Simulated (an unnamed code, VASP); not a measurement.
# InGaSbAs: VASP beside the unnamed code, part 2 of 2

Aim: how closely do two programs agree when they are given the same cell, functional and k mesh? The cell is taken from a series of runs on this material, whose earlier steps may have relaxed, scaled, displaced or heated it; both programs get it as it stands.

VASP 6.6.1 and the unnamed code.

So far. Step 2 (VASP: single point, PBEsol): The run ends at a pressure of -0.01 GPa, with forces up to 0.0076 eV/Å.

### 3. The unnamed code: single point, PBEsol

Level of this step: the unnamed code beside VASP: Kohn-Sham DFT, plane waves, PBEsol (unnamed code).

The unnamed code runs on its PAW soft_1 files.

The same cell, functional, mesh and smearing now go to the unnamed code, which takes its cutoff from its data sets.

Input file input.yaml:

```yaml
crystal:
  lattice:
    - [4.3245788796, 0.0, 0.0]
    - [0.0, 4.3118433596, 0.0]
    - [0.0, 0.0, 24.352621673]
  atoms:
    - { symbol: In, position: [0.0, 0.0, 0.0336392016] }
    - { symbol: As, position: [0.5, 0.0, 0.0956125853] }
    - { symbol: In, position: [0.5, 0.5, 0.1582522148] }
    - { symbol: As, position: [0.0, 0.5, 0.2202188493] }
    - { symbol: In, position: [0.0, 0.0, 0.2826705372] }
    - { symbol: As, position: [0.5, 0.0, 0.3447048319] }
    - { symbol: In, position: [0.5, 0.5, 0.407031396] }
    - { symbol: As, position: [0.0, 0.5, 0.4696481166] }
    - { symbol: Ga, position: [0.0, 0.0, 0.5235286283] }
    - { symbol: Sb, position: [0.5, 0.0, 0.5860225894] }
    - { symbol: Ga, position: [0.5, 0.5, 0.6486473653] }
    - { symbol: Sb, position: [0.0, 0.5, 0.7112158846] }
    - { symbol: Ga, position: [0.0, 0.0, 0.7740524026] }
    - { symbol: Sb, position: [0.5, 0.0, 0.8365275488] }
    - { symbol: Ga, position: [0.5, 0.5, 0.8995416478] }
    - { symbol: Sb, position: [0.0, 0.5, 0.9614610997] }
kpoints:
  mp_grid: { grid: [6, 6, 2] }
  band_path:
    path:
      - [[0.0, 0.0, 0.0], [0.5, 0.0, 0.0], [0.5, 0.5, 0.0], [0.0, 0.5, 0.0], [0.0, 0.0, 0.0], [0.0, 0.0, 0.5], [0.5, 0.0, 0.5], [0.5, 0.5, 0.5], [0.0, 0.5, 0.5], [0.0, 0.0, 0.5]]
      - [[0.5, 0.0, 0.0], [0.5, 0.0, 0.5]]
      - [[0.0, 0.5, 0.0], [0.0, 0.5, 0.5]]
      - [[0.5, 0.5, 0.0], [0.5, 0.5, 0.5]]
    npoints: 10
hamiltonian:
  xc: pbesol
  pseudopotentials: { kind: paw, paw: { folder: "./paw" } }
scf:
  occupations: { method: fermi_dirac, width: 0.02 }
  n_extra_bands: 9
output:
  eigenvalues: true
  write_density: true
  write_potential: true
  elf: true
  volumetric_format: npy
```

Run with:

```console
> dft run input.yaml --threads 3 --pin off --max-ram 92160MiB --backend cuda --events-out ev --progress --plain --runs-dir out --devices 1 --max-vram 13GiB
```

Numbers of over 12 decimals in the logs are rounded to 6 here.

Output:

```text
Warning: <dir> the record states the generating functional pbe (its physics header spells it `PBE`), which answers neither for hamiltonian.xc's functional nor for the pbesol family's — results may be inconsistent (PPs are generated against a specific XC)
Warning: <dir> the record states the generating functional pbe (its physics header spells it `PBE`), which answers neither for hamiltonian.xc's functional nor for the pbesol family's — results may be inconsistent (PPs are generated against a specific XC)
Warning: <dir> the record states the generating functional pbe (its physics header spells it `PBE`), which answers neither for hamiltonian.xc's functional nor for the pbesol family's — results may be inconsistent (PPs are generated against a specific XC)
Warning: <dir> the record states the generating functional pbe (its physics header spells it `PBE`), which answers neither for hamiltonian.xc's functional nor for the pbesol family's — results may be inconsistent (PPs are generated against a specific XC)
scf.n_extra_bands = 9 over 112 filled bands (N_el = 224.0): the run solves 121 bands
GPUs: using 1 of 1 available (devices: 1).
Engine: dft, x86_64-unknown-linux-gnu
Pseudopotentials: kind: paw
Pseudopotential: In, paw, valence charge 13, recommended cutoff 420 eV (normal), <dir>
Pseudopotential: As, paw, valence charge 15, recommended cutoff 420 eV (normal), <dir>
Pseudopotential: Ga, paw, valence charge 13, recommended cutoff 420 eV (normal), <dir>
Pseudopotential: Sb, paw, valence charge 15, recommended cutoff 420 eV (normal), <dir>
Functional definition: PBEsol
  exchange = pbesol_x
  correlation = pbesol_c
device memory: the entry about to start is reckoned to put 7.8 GiB on a device that reports 53.8 GiB free (of which the cap on the GPU budget leaves the run 13.0 GiB)
GPU FFT provider: cuFFT
GPU libraries: cuBLAS 13.8.2, cuFFT 12.4.0, cuSOLVER 12.3.4
Crystal: 16 atoms, lattice volume = 454.101 Å³
Basis set: ecut = 420 eV, 8833 PW (Γ)
Bands: 121, of which v1, the nominal top of the filled ones, is band 112 counted from 1 (111 counted from 0)
Symmetry: 4 space group operations
Space group: Pmm2 (ITA 25), of the structure as read, at distance tolerance 7.7e-5 Å
k-points: 32 of 72
Non-local potential: In, projectors of the file, l = 0: 2, l = 1: 2, l = 2: 2, l = 3: 1
Non-local potential: As, projectors of the file, l = 0: 2, l = 1: 2, l = 2: 3, l = 3: 1
Non-local potential: Ga, projectors of the file, l = 0: 2, l = 1: 2, l = 2: 3, l = 3: 1
Non-local potential: Sb, projectors of the file, l = 0: 2, l = 1: 2, l = 2: 2, l = 3: 1
PAW form: soft (Blöchl's): semilocal exchange-correlation on the pseudo side does not see the compensation charge
PAW frozen core: In, regenerated for the run's functional, and the local potential with it (the file was generated under x = pbe(κ = 0.804, μ = 0.219515), c = pbe(β = 0.066725))
PAW frozen core: As, regenerated for the run's functional, and the local potential with it (the file was generated under x = pbe(κ = 0.804, μ = 0.219515), c = pbe(β = 0.066725))
PAW frozen core: Ga, regenerated for the run's functional, and the local potential with it (the file was generated under x = pbe(κ = 0.804, μ = 0.219515), c = pbe(β = 0.066725))
PAW frozen core: Sb, regenerated for the run's functional, and the local potential with it (the file was generated under x = pbe(κ = 0.804, μ = 0.219515), c = pbe(β = 0.066725))
PAW one-centre angular grid: In, 590 points (default); XC on 64 Gauss nodes
PAW one-centre angular grid: As, 590 points (default); XC on 64 Gauss nodes
PAW one-centre angular grid: Ga, 590 points (default); XC on 64 Gauss nodes
PAW one-centre angular grid: Sb, 590 points (default); XC on 64 Gauss nodes
Initial density: superposition of atomic densities (chi_scale 0.1, normalization cell, long waves 15 % of neutral atoms (reshape's long-wave potential 1.15 eV rms, cloud 2.81 Å wide))
Initial wavefunctions: pseudopotential atomic-orbital guess
GPU buffer pool allocated for 162000 grid points (all kernels)
GPU transforms: local potential and band sums: pruned to the plane-wave sphere, on 30×30×180
Functional: x = pbesol(κ = 0.804, μ = 0.123457), c = pbesol(β = 0.046)
SCF iter   1: F=—  HF=-81963.755879 eV  |F-HF|=—  |Δ(HF+E_count)|=         —  Δρ=2.99e-2  dr2=2.98e1  ethr=3.10e-3  ⟨swp⟩=6.2  Hψ=16045  notcnv=0
preconditioner: auto → Kerker (q_TF=auto, 2.425 Å⁻¹)  [metal: Δε(μ)=0.005 eV  Ē_g=12.227 eV  σ=0.020 eV  W_gap=0.06  n_scr=114 (ndim 8)  ℏωp=20.9 eV  f_vac=0.009  D(μ)=5.72/eV (n_scr^D=22)]
SCF iter   2: F=—  HF=-81963.088724 eV  |F-HF|=—  |Δ(HF+E_count)|=   6.67e-1  Δρ=1.92e-2  dr2=1.69e1  ethr=3.10e-3  ⟨swp⟩=1.4  Hψ=4840  notcnv=0  defer=43
SCF iter   3: F=—  HF=-81962.340122 eV  |F-HF|=—  |Δ(HF+E_count)|=   7.49e-1  Δρ=4.79e-3  dr2=5.08e0  ethr=3.10e-3  ⟨swp⟩=2.0  Hψ=4379  notcnv=0  defer=45
SCF iter   4: F=—  HF=-81962.184789 eV  |F-HF|=—  |Δ(HF+E_count)|=   1.55e-1  Δρ=6.07e-3  dr2=3.50e0  ethr=2.27e-3  ⟨swp⟩=1.6  Hψ=4785  notcnv=0  defer=57
SCF iter   5: F=—  HF=-81962.101088 eV  |F-HF|=—  |Δ(HF+E_count)|=   8.37e-2  Δρ=4.00e-3  dr2=2.06e0  ethr=1.56e-3  ⟨swp⟩=2.1  Hψ=4135  notcnv=0  defer=62
SCF iter   6: F=—  HF=-81961.987400 eV  |F-HF|=—  |Δ(HF+E_count)|=   1.14e-1  Δρ=3.75e-3  dr2=5.94e-1  ethr=9.19e-4  ⟨swp⟩=2.1  Hψ=7103  notcnv=0  defer=66
SCF iter   7: F=—  HF=-81961.908157 eV  |F-HF|=—  |Δ(HF+E_count)|=   7.92e-2  Δρ=1.54e-3  dr2=3.15e-1  ethr=2.65e-4  ⟨swp⟩=2.2  Hψ=7213  notcnv=0  defer=61
SCF iter   8: F=—  HF=-81961.888101 eV  |F-HF|=—  |Δ(HF+E_count)|=   2.01e-2  Δρ=8.50e-4  dr2=2.08e-2  ethr=1.41e-4  ⟨swp⟩=3.0  Hψ=4360  notcnv=0  defer=61
SCF iter   9: F=—  HF=-81961.893021 eV  |F-HF|=—  |Δ(HF+E_count)|=   4.92e-3  Δρ=3.77e-4  dr2=1.59e-3  ethr=9.31e-6  ⟨swp⟩=2.1  Hψ=8531  notcnv=0  defer=60
SCF iter  10: F=—  HF=-81961.894470 eV  |F-HF|=—  |Δ(HF+E_count)|=   1.45e-3  Δρ=1.83e-4  dr2=5.15e-4  ethr=7.12e-7  ⟨swp⟩=2.0  Hψ=7468  notcnv=0  defer=61
[...]
SCF iter  13: F=—  HF=-81961.893789 eV  |F-HF|=—  |Δ(HF+E_count)|=   1.64e-4  Δρ=3.91e-5  dr2=8.82e-5  ethr=6.76e-8  ⟨swp⟩=2.0  Hψ=5001  notcnv=0  defer=61
SCF iter  14: F=—  HF=-81961.895011 eV  |F-HF|=—  |Δ(HF+E_count)|=   1.22e-3  Δρ=2.09e-5  dr2=4.62e-5  ethr=3.94e-8  ⟨swp⟩=2.0  Hψ=4382  notcnv=0  defer=61
SCF iter  15: F=—  HF=-81961.895010 eV  |F-HF|=—  |Δ(HF+E_count)|=   8.41e-7  Δρ=1.65e-5  dr2=1.95e-5  ethr=2.06e-8  ⟨swp⟩=2.1  Hψ=5959  notcnv=0  defer=61
SCF iter  16: F=—  HF=-81961.895010 eV  |F-HF|=—  |Δ(HF+E_count)|=   3.31e-7  Δρ=1.02e-5  dr2=8.53e-6  ethr=8.73e-9  ⟨swp⟩=2.0  Hψ=5322  notcnv=0  defer=61
SCF iter  17: F=—  HF=-81961.895009 eV  |F-HF|=—  |Δ(HF+E_count)|=   5.34e-8  Δρ=7.63e-6  dr2=5.27e-6  ethr=3.81e-9  ⟨swp⟩=2.0  Hψ=4444  notcnv=0  defer=61
SCF iter  18: F=—  HF=-81961.895009 eV  |F-HF|=—  |Δ(HF+E_count)|=   3.55e-7  Δρ=5.92e-6  dr2=2.74e-6  ethr=2.35e-9  ⟨swp⟩=2.0  Hψ=4925  notcnv=0  defer=61
SCF iter  19: F=—  HF=-81961.895009 eV  |F-HF|=—  |Δ(HF+E_count)|=   1.81e-7  Δρ=3.62e-6  dr2=1.09e-6  ethr=1.22e-9  ⟨swp⟩=1.4  Hψ=3844  notcnv=0  defer=61
SCF iter  20: F=—  HF=-81961.895009 eV  |F-HF|=—  |Δ(HF+E_count)|=   1.46e-8  Δρ=2.30e-6  dr2=4.15e-7  ethr=4.86e-10  ⟨swp⟩=2.1  Hψ=6298  notcnv=0  defer=61
SCF iter  21: F=—  HF=-81961.895009 eV  |F-HF|=—  |Δ(HF+E_count)|=   1.11e-9  Δρ=1.80e-6  dr2=1.56e-7  ethr=1.85e-10  ⟨swp⟩=2.0  Hψ=7392  notcnv=0  defer=61
SCF iter  22: F=-81961.895009 eV  HF=-81961.895009 eV  |F-HF|=8.43e-8  |Δ(HF+E_count)|=   1.08e-8  Δρ=1.14e-6  dr2=8.81e-8  ethr=4.46e-11  ⟨swp⟩=9.5  Hψ=14377  notcnv=0
SCF 1 converged in 22 iterations: F = -81961.895009 eV  dr2 = 8.81e-8
  greatest PAW one-centre occupation: 0.999 electrons in one spin orbital (limit 2), on the As atom at site 7 (counted from 0), in its partial waves of l = 2
device memory: the entry about to start is reckoned to put 7.4 GiB on a device that reports 50.3 GiB free (of which the cap on the GPU budget leaves the run 13.0 GiB)
NSCF: frozen V_eff on 124 k-points
SCF converged after 22 iterations
Free energy (F): -81961.895009 eV
Harris-Foulkes:  -81961.895009 eV  (|F-HF|=8.43e-8)
Internal energy: -81961.894149 eV  (E = F + TS)
E sigma→0 (E₀):  -81961.894579 eV
Entropy (-TS):   -0.000859 eV (-0.054 meV/atom)
Fermi energy:    7.665589 eV
--- Per-component energies (eV) ---
  E_band       = -2350.295506
  E_kinetic    = 2369.374942
  E_local      = -27743.333818  (includes V_loc(G=0)·N_el)
  E_nonlocal   = 945.458888
  E_hartree    = 13972.126918
  E_xc         = -1486.922256
  E_vxc        = -1236.197037  (∫ρ·V_xc dr)
  E_paw        = -50121.900904  (= ΣΔE_a)
  E_vpaw       = -4629.849139  (= ΣTr[D̂ρ^β])
  E_aug_tail   = 0.000287  (compensation charges beyond the density's cutoff)
  E_ewald      = -19906.286879
  E_core_change = 9.588672  (= ΣΔE_core)
  E_smearing   = -0.000859  (= −TS)
  E_closure    = -0.000000  (closes the sum)
  Σ components = -81961.895009   (vs F -81961.895009, Δ=0.00e0)
--- Band table (eV; the first three rows and the last of 32) ---
  k-point 0: bands = [... 108 lower, 6.9540, 7.2464, 7.4745, 7.5428, 7.6822, 8.5206, 8.5724, 8.7171, ... 5 higher]
  k-point 1: bands = [... 108 lower, 7.1452, 7.1544, 7.4728, 7.6401, 8.2100, 8.3084, 8.5229, 8.6724, ... 5 higher]
  k-point 2: bands = [... 108 lower, 6.8971, 7.0026, 7.1045, 7.4294, 8.5326, 8.6764, 8.8537, 8.9101, ... 5 higher]
  k-point 31: bands = [... 108 lower, 4.9847, 5.0048, 5.0087, 5.0245, 8.8974, 8.9478, 9.0041, 9.0734, ... 5 higher]
```

The job ended after 44 s (1 × NVIDIA H100 80GB HBM3 (shared by up to 6 runs) with 3 threads of AMD EPYC 7R13 (Zen 3), shared host; peak memory 1.7 GiB).

### 4. Differences

Known differences besides the potentials themselves: the data sets hold 224 valence electrons in the unnamed code (on its PAW soft_1 files) and 144 in VASP; the cutoff is 420 eV in the unnamed code and 400 eV in VASP; the unnamed code makes its cores anew for this functional, VASP keeps those of its PBE data sets. Total energies have different zeros and are not compared.

Both answers:

```csv
quantity,unnamed code,VASP,difference
gap on the k mesh (eV),0.042,0.043,0.000
```

A gap on the mesh is an upper bound, since the band edges may lie between its points.

### 5. Results

| Quantity | Value |
| --- | --- |
| difference in gap on the k mesh (single point, PBEsol) | -3.3e-4 eV |

**Reading.** The difference in gap on the k mesh is -3.3e-4 eV (single point, PBEsol), within the 0.08 eV picked in this series as the mark of a large difference. The data sets hold unlike numbers of valence electrons (224 in the unnamed code and 144 in VASP), so part of the differences may come from the potentials. Such differences can come from data sets, numerical settings and the points named under the comparisons, not from the functional's error against experiment.

[Lines on the potential files, build, host, timing and source positions are cut from VASP's logs without a mark.]

[Logs are printed without paths, hosts, clocks, repeated set-up lines and the standing remarks that a program may print on its own settings, such as how far it seeks lower states.]

[Hosts, paths, dates, database ids (printed as entryN), source tags and the programs' standing remarks are cut or masked in the printed files.]

[VASP runs that did not converge can be left out without a line of their own.]
